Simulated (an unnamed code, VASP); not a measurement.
# Cross-check of Mo8C (C/Mo(110)) between VASP and the unnamed code, part 2 of 3

Aim: how closely do two programs agree when they are given the same cell, functional and k mesh? Of the first pair: The structure shown is the start of the unnamed-code relaxation below; VASP solves that cell, so the two are compared at the walk's first step.

VASP 6.6.1 and the unnamed code.

So far: Set-up; the unnamed code: relaxation, PBE.

## 3. VASP: single point, PBE, start cell, pair 1

Level of this step: PBE; plane waves and PAW (Mo_sv, C) (VASP).

The same cell, functional, mesh and smearing now go to VASP, with its own data sets.

Lines of VASP's logs that name or quote its potential files are left out.

INCAR

```
SYSTEM = Mo8C
PREC = Accurate
ENCUT = 520
EDIFF = 1E-06
NELM = 120
ISMEAR = -1
SIGMA = 0.1
LREAL = .FALSE.
ALGO = Normal
GGA = PE
NBANDS = 143
LASPH = .TRUE.
LORBIT = 11
LWAVE = .FALSE.
LCHARG = .FALSE.
ISIF = 2
LDIPOL = .TRUE.
IDIPOL = 3
DIPOL = 0.5 0.5 0.488
LVHAR = .TRUE.
GGA_COMPAT = .FALSE.
NELMDL = -8
KPAR = 4
```

POSCAR

```
Mo8C
1.0
    4.4547727214     -3.1500000000      0.0000000000
    4.4547727214      3.1500000000      0.0000000000
    0.0000000000      0.0000000000     26.4447173520
Mo C
16 2
Direct
    0.9999999798      0.9999999798      0.3403326222
    0.2499999954      0.2499999954      0.4245606353
    0.9999999798      0.9999999798      0.5096294213
    0.2499999954      0.2499999954      0.5907855921
    0.9999999954      0.4999999954      0.3403326222
    0.2500000111      0.7500000110      0.4245606353
    0.9999999954      0.4999999954      0.5096294213
    0.2500000111      0.7500000110      0.5907855921
    0.4999999798      0.9999999798      0.3403326222
    0.7499999954      0.2499999954      0.4245606353
    0.4999999798      0.9999999798      0.5096294213
    0.7499999954      0.2499999954      0.5907855921
    0.4999999954      0.4999999954      0.3403326222
    0.7500000110      0.7500000110      0.4245606353
    0.4999999954      0.4999999954      0.5096294213
    0.7500000110      0.7500000110      0.5907855921
    0.4199999702      0.4199999702      0.6596673645
    0.9199999702      0.4199999702      0.6596673645
```

KPOINTS

```
Automatic mesh
0
Gamma
6 6 1
0 0 0
```

The projector-augmented-wave data sets are Mo_sv and C (PBE family, release 64).

The run is started by

```console
$ mpirun -np 4 vasp_std
```

Numbers of over 12 decimals in the logs are rounded to 6 here.

The log of the run:

```text
[banner, memory and clock lines left out]
running    4 mpi-ranks, on    1 nodes
 distrk:  each k-point on    1 cores,    4 groups
 distr:  one band on    1 cores,    1 groups

 POSCAR found type information on POSCAR MoC
 POSCAR found :  2 types and      18 ions
|                                                                             |
|               ----> ADVICE to this user running VASP <----                  |
|                                                                             |
|     You have a (more or less) 'large supercell' and for larger cells it     |
|     might be more efficient to use real-space projection operators.         |
|     Therefore, try LREAL= Auto in the INCAR file.                           |
|     Mind: For very accurate calculation, you might also keep the            |
|     reciprocal projection scheme (i.e. LREAL=.FALSE.).                      |
|                                                                             |

 LDA part: xc-table for (Slater+PW92), standard interpolation
 POSCAR, INCAR and KPOINTS ok, starting setup
 FFT: planning ... GRIDC
 FFT: planning ... GRID_SOFT
 FFT: planning ... GRID
 WAVECAR not read
 entering main loop
       N       E                     dE             d eps       ncg     rms          rms(c)
DAV:   1     0.254046131668E+04    0.25405E+04   -0.14587E+05  7168   0.148E+03
DAV:   2    -0.860798605602E+02   -0.26265E+04   -0.25542E+04  6477   0.448E+02
DAV:   3    -0.187419807222E+03   -0.10134E+03   -0.96662E+02  7553   0.762E+01
DAV:   4    -0.191677310951E+03   -0.42575E+01   -0.41511E+01  7624   0.116E+01
DAV:   5    -0.191843529491E+03   -0.16622E+00   -0.16454E+00  7600   0.192E+00
DAV:   6    -0.191851830456E+03   -0.83010E-02   -0.82559E-02  7672   0.370E-01
DAV:   7    -0.191852390644E+03   -0.56019E-03   -0.55863E-03  6960   0.798E-02
DAV:   8    -0.191852431149E+03   -0.40505E-04   -0.40431E-04  6712   0.185E-02    0.550E+01
DAV:   9    -0.272178068894E+03   -0.80326E+02   -0.32866E+02  8343   0.493E+01    0.576E+01
DAV:  10    -0.322401329093E+03   -0.50223E+02   -0.18674E+03  8333   0.622E+01    0.768E+01
DAV:  11    -0.208430592600E+03    0.11397E+03   -0.30261E+02  7512   0.355E+01    0.311E+01
DAV:  12    -0.178531500814E+03    0.29899E+02   -0.27857E+02  8432   0.254E+01    0.179E+01
DAV:  13    -0.179080855119E+03   -0.54935E+00   -0.10148E+02  7672   0.158E+01    0.127E+01
DAV:  14    -0.178733468496E+03    0.34739E+00   -0.86294E+00  7864   0.513E+00    0.116E+01
[...]
DAV:  33    -0.177952351694E+03   -0.28801E-04   -0.31555E-06  4680   0.530E-03    0.541E-03
DAV:  34    -0.177952367979E+03   -0.16284E-04   -0.19719E-06  4600   0.352E-03    0.441E-03
DAV:  35    -0.177952374160E+03   -0.61818E-05   -0.44859E-07  4040   0.176E-03    0.352E-03
DAV:  36    -0.177952379829E+03   -0.56688E-05   -0.35152E-07  3848   0.148E-03    0.213E-03
DAV:  37    -0.177952383596E+03   -0.37670E-05   -0.21658E-07  3720   0.112E-03    0.149E-03
DAV:  38    -0.177952385651E+03   -0.20549E-05   -0.83357E-08  3288   0.674E-04    0.935E-04
DAV:  39    -0.177952387732E+03   -0.20809E-05   -0.10558E-07  3472   0.629E-04    0.338E-04
DAV:  40    -0.177952388721E+03   -0.98860E-06   -0.48366E-08  3288   0.375E-04
   1 F= -.17795239E+03 E0= -.17772526E+03  d E =-.454251E+00
```

Hardware: 4 MPI ranks of Intel Xeon 6975P-C (Granite Rapids), shared host.

OUTCAR, selected parts (step 3):

```text
ion  position               nearest neighbor table
   1  1.000  1.000  0.340-  10 2.73   6 2.73   5 2.73   9 2.73   9 2.73   5 2.73  14 3.15   2 3.15
                            13 3.15  13 3.15
   2  0.250  0.250  0.425-   5 2.73   9 2.73   6 2.73  10 2.73  10 2.73   6 2.73   7 2.75  11 2.75
                            13 3.15   1 3.15  14 3.15  14 3.15  15 3.17   3 3.17
   3  1.000  1.000  0.510-  12 2.66   8 2.66   7 2.73  11 2.73  11 2.73   7 2.73  10 2.75   6 2.75
                            16 3.09   4 3.09  15 3.15  15 3.15  14 3.17   2 3.17
   4  0.250  0.250  0.591-  17 2.37  18 2.51   7 2.66  11 2.66   8 2.73  12 2.73  12 2.73   8 2.73
                            15 3.09   3 3.09  16 3.15  16 3.15
   5  1.000  0.500  0.340-   2 2.73  14 2.73   1 2.73  13 2.73  13 2.73   1 2.73  10 3.15   6 3.15
                             9 3.15   9 3.15
   6  0.250  0.750  0.425-  13 2.73   1 2.73   2 2.73  14 2.73  14 2.73   2 2.73  15 2.75   3 2.75
                             9 3.15   5 3.15  10 3.15  10 3.15  11 3.17   7 3.17
   7  1.000  0.500  0.510-   4 2.66  16 2.66   3 2.73  15 2.73  15 2.73   3 2.73   2 2.75  14 2.75
                            12 3.09   8 3.09  11 3.15  11 3.15  10 3.17   6 3.17
   8  0.250  0.750  0.591-  17 2.51  15 2.66   3 2.66   4 2.73  16 2.73  16 2.73   4 2.73  11 3.09
                             7 3.09  12 3.15  12 3.15
   9  0.500  1.000  0.340-   2 2.73  14 2.73  13 2.73   1 2.73   1 2.73  13 2.73   6 3.15  10 3.15
                             5 3.15   5 3.15
  10  0.750  0.250  0.425-  13 2.73   1 2.73  14 2.73   2 2.73   2 2.73  14 2.73  15 2.75   3 2.75
                             5 3.15   9 3.15   6 3.15   6 3.15   7 3.17  11 3.17
  11  0.500  1.000  0.510-   4 2.66  16 2.66  15 2.73   3 2.73   3 2.73  15 2.73   2 2.75  14 2.75
                             8 3.09  12 3.09   7 3.15   7 3.15   6 3.17  10 3.17
  12  0.750  0.250  0.591-  18 2.37  17 2.51  15 2.66   3 2.66  16 2.73   4 2.73   4 2.73  16 2.73
                             7 3.09  11 3.09   8 3.15   8 3.15
  13  0.500  0.500  0.340-   6 2.73  10 2.73   9 2.73   5 2.73   5 2.73   9 2.73   2 3.15  14 3.15
                             1 3.15   1 3.15
  14  0.750  0.750  0.425-   5 2.73   9 2.73  10 2.73   6 2.73   6 2.73  10 2.73   7 2.75  11 2.75
                             1 3.15  13 3.15   2 3.15   2 3.15   3 3.17  15 3.17
  15  0.500  0.500  0.510-   8 2.66  12 2.66  11 2.73   7 2.73   7 2.73  11 2.73   6 2.75  10 2.75
                             4 3.09  16 3.09   3 3.15   3 3.15   2 3.17  14 3.17
  16  0.750  0.750  0.591-  18 2.51   7 2.66  11 2.66  12 2.73   8 2.73   8 2.73  12 2.73   3 3.09
                            15 3.09   4 3.15   4 3.15
  17  0.420  0.420  0.660-   4 2.37  12 2.51   8 2.51
  18  0.920  0.420  0.660-  12 2.37   4 2.51  16 2.51

  LATTYP: Found a base centered orthorhombic cell.
 ALAT       =     6.3000000000
 B/A-ratio  =     1.4142135623
 C/A-ratio  =     4.1975741829

 Subroutine GETGRP returns: Found  1 space group operations
 (whereof  1 operations were pure point group operations)

The static configuration has the point symmetry C_1 .

 Found     20 irreducible k-points:

   k-points           NKPTS =     20   k-points in BZ     NKDIM =     20   number of bands    NBANDS=    143

   dimension x,y,z NGX =    42 NGY =   42 NGZ =  200
   dimension x,y,z NGXF=    84 NGYF=   84 NGZF=  400

   ENCUT  =  520.0 eV  38.22 Ry    6.18 a.u.  10.14 10.14 49.17*2*pi/ulx,y,z

   NELECT =     232.0000    total number of electrons

 k-points in reciprocal lattice and weights: Automatic mesh
   0.00000000  0.00000000  0.00000000       0.028
   0.16666667  0.00000000  0.00000000       0.056
   0.00000000 -0.16666667  0.00000000       0.056
   0.33333333  0.00000000  0.00000000       0.056
  -0.00000000 -0.33333333  0.00000000       0.056
   0.50000000  0.00000000  0.00000000       0.028
   0.00000000  0.50000000  0.00000000       0.028
   0.16666667  0.16666667  0.00000000       0.056
   0.33333333  0.16666667  0.00000000       0.056
[...]
-0.33333333  0.33333333  0.00000000       0.056
   0.50000000  0.50000000  0.00000000       0.028

 dipolmoment           0.000000      0.000000      0.293360 electrons x Angstroem

 average (electrostatic) potential at core
       1 -80.8383       2 -81.0092       3 -80.9202       4 -80.8657       5 -80.8467
       6 -81.0109       7 -80.9179       8 -80.9152       9 -80.8383      10 -81.0092
      11 -80.9202      12 -80.8657      13 -80.8467      14 -81.0109      15 -80.9179
      16 -80.9152      17 -54.5965      18 -54.5965

 E-fermi :   0.8386

 k-point     1 :       0.0000    0.0000    0.0000
  band No.  band energies     occupation
    ...
    107       0.1187      1.99851
    108       0.1734      1.99742
    109       0.6905      1.62945
    110       0.7929      1.22480
    111       0.8396      0.99502
    112       1.1601      0.07724
    113       1.2021      0.05143
    114       1.4492      0.00445
    115       1.4588      0.00404
    116       1.7226      0.00029
    ...

 k-point     2 :       0.1667    0.0000    0.0000
  band No.  band energies     occupation
    ...
    108       0.0847      1.99894
    109       0.2843      1.99220
    110       0.4367      1.96470
    111       0.5890      1.84774
    112       0.9433      0.51971
    113       0.9959      0.34370
    114       1.2503      0.03206
    115       1.2817      0.02352
    116       1.4274      0.00553
    117       1.4797      0.00328
    ...

 k-point     3 :       0.0000   -0.1667    0.0000
  band No.  band energies     occupation
    ...
    108       0.0789      1.99900
    109       0.4845      1.94368
    110       0.5638      1.87961
    111       0.6408      1.75700
    112       0.7790      1.28941
    113       1.0939      0.14443
    114       1.2026      0.05117
    115       1.3298      0.01461
    116       1.3632      0.01049
    117       1.5980      0.00101
    ...

  Total      -11.8565088    -12.3065396    -13.6636500      2.0230918      0.7731975      0.9613967
  in kB      -25.5954270    -26.5669382    -29.4966219      4.3673815      1.6691524      2.0754305
  external PRESSURE =     -27.2196624 kB  Pullay stress =       0.0000000 kB

  energy-cutoff  :      520.00
  volume of cell :      742.17
      direct lattice vectors                 reciprocal lattice vectors
     4.454772721 -3.150000000  0.000000000     0.112239172 -0.158730159  0.000000000
     4.454772721  3.150000000  0.000000000     0.112239172  0.158730159  0.000000000
     0.000000000  0.000000000 26.444717352     0.000000000  0.000000000  0.037814736

 POSITION                                       TOTAL-FORCE (eV/Angst)
 -----------------------------------------------------------------------------------
      8.90955      0.00000      9.00000         0.027742      0.028213      0.478887
      2.22739      0.00000     11.22739        -0.000309     -0.073733     -0.486787
      8.90955      0.00000     13.47701         0.034938     -0.025309     -0.537888
      2.22739      0.00000     15.62316         0.245654      0.026684      2.716458
      6.68216     -1.57500      9.00000         0.000819     -0.004840      0.478002
      4.45477      1.57500     11.22739        -0.048182      0.011734     -0.511026
      6.68216     -1.57500     13.47701        -0.055076      0.172087     -0.248532
      4.45477      1.57500     15.62316        -0.432555     -0.455325      1.691094
      6.68216      1.57500      9.00000         0.027742      0.028213      0.478887
      4.45477     -1.57500     11.22739        -0.000309     -0.073733     -0.486787
      6.68216      1.57500     13.47701         0.034938     -0.025309     -0.537888
      4.45477     -1.57500     15.62316         0.245654      0.026684      2.716458
      4.45477      0.00000      9.00000         0.000819     -0.004840      0.478002
      6.68216      0.00000     11.22739        -0.048182      0.011734     -0.511026
      4.45477      0.00000     13.47701        -0.055076      0.172087     -0.248532
      6.68216      0.00000     15.62316        -0.432555     -0.455325      1.691094
      3.74201      0.00000     17.44472         0.226969      0.320489     -3.580208
      5.96940     -1.57500     17.44472         0.226969      0.320489     -3.580208
 -----------------------------------------------------------------------------------
    total drift:                                0.000026     -0.000045      0.000257

  FREE ENERGIE OF THE ION-ELECTRON SYSTEM (eV)
  ---------------------------------------------------
  free  energy   TOTEN  =      -177.9523887206 eV

  energy  without entropy=     -177.4981376947  energy(sigma->0) =     -177.72526321

 vacuum level on the upper side and lower side of the slab         7.370         5.478

 total charge
# of ion       s       p       d       tot
------------------------------------------
    1        2.372   6.129   3.880  12.381
    2        2.378   6.200   3.904  12.482
    3        2.385   6.208   3.934  12.527
    4        2.363   6.181   3.887  12.432
    5        2.372   6.129   3.879  12.380
    6        2.378   6.199   3.904  12.482
    7        2.381   6.211   3.939  12.531
    8        2.365   6.149   3.899  12.413
    9        2.372   6.129   3.880  12.381
   10        2.378   6.200   3.904  12.482
   11        2.385   6.208   3.934  12.527
   12        2.363   6.181   3.887  12.432
   13        2.372   6.129   3.879  12.380
   14        2.378   6.199   3.904  12.482
   15        2.381   6.211   3.939  12.531
   16        2.365   6.149   3.899  12.413
   17        0.993   1.055   0.000   2.048
   18        0.993   1.055   0.000   2.048
--------------------------------------------------
tot         39.974 100.922  62.454 203.350

[... 3 further parts left out ...]
```

## 4. Comparison

Known differences besides the potentials themselves: the cutoff is 420 eV in the unnamed code and 520 eV in VASP. Total energies have different zeros and are not compared.

Forces on 8 of the 18 atoms, those with the largest forces and the largest differences (eV/Å; atoms numbered as in POSCAR):

| atom | unnamed code x, y, z | VASP x, y, z |
| --- | --- | --- |
| Mo3 | 0.035, -0.026, -0.532 | 0.035, -0.025, -0.538 |
| Mo4 | 0.249, 0.030, 2.700 | 0.246, 0.027, 2.716 |
| Mo8 | -0.434, -0.459, 1.668 | -0.433, -0.455, 1.691 |
| Mo9 | 0.028, 0.028, 0.500 | 0.028, 0.028, 0.479 |
| Mo12 | 0.249, 0.030, 2.700 | 0.246, 0.027, 2.716 |
| Mo16 | -0.434, -0.459, 1.668 | -0.433, -0.455, 1.691 |
| C17 | 0.225, 0.321, -3.597 | 0.227, 0.320, -3.580 |
| C18 | 0.225, 0.321, -3.597 | 0.227, 0.320, -3.580 |

The forces differ by 8.9 meV/Å r.m.s., which is 0.9 % of the r.m.s. force of 0.963 eV/Å (both taken over all components). Where the cell holds vacuum, a pressure given here is an average over it and none of the material.

## 5. The unnamed code: relaxation, PBE

This run makes the geometry at which the two programs are then compared.

The structure compared here is the end of the unnamed-code relaxation.

This is the run of step 2 again, met here at its other cell.

(Part 2 of 3 ends here.)

[Lines on the potential files, build, host, timing and source positions are cut from VASP's logs without a mark.]

[Logs are printed without paths, hosts, clocks, repeated set-up lines and the standing remarks that a program may print on its own settings, such as how far it seeks lower states.]

[Hosts, paths, dates, database ids (printed as entryN), source tags and the programs' standing remarks are cut or masked in the printed files.]

[VASP runs that did not converge can be left out without a line of their own.]
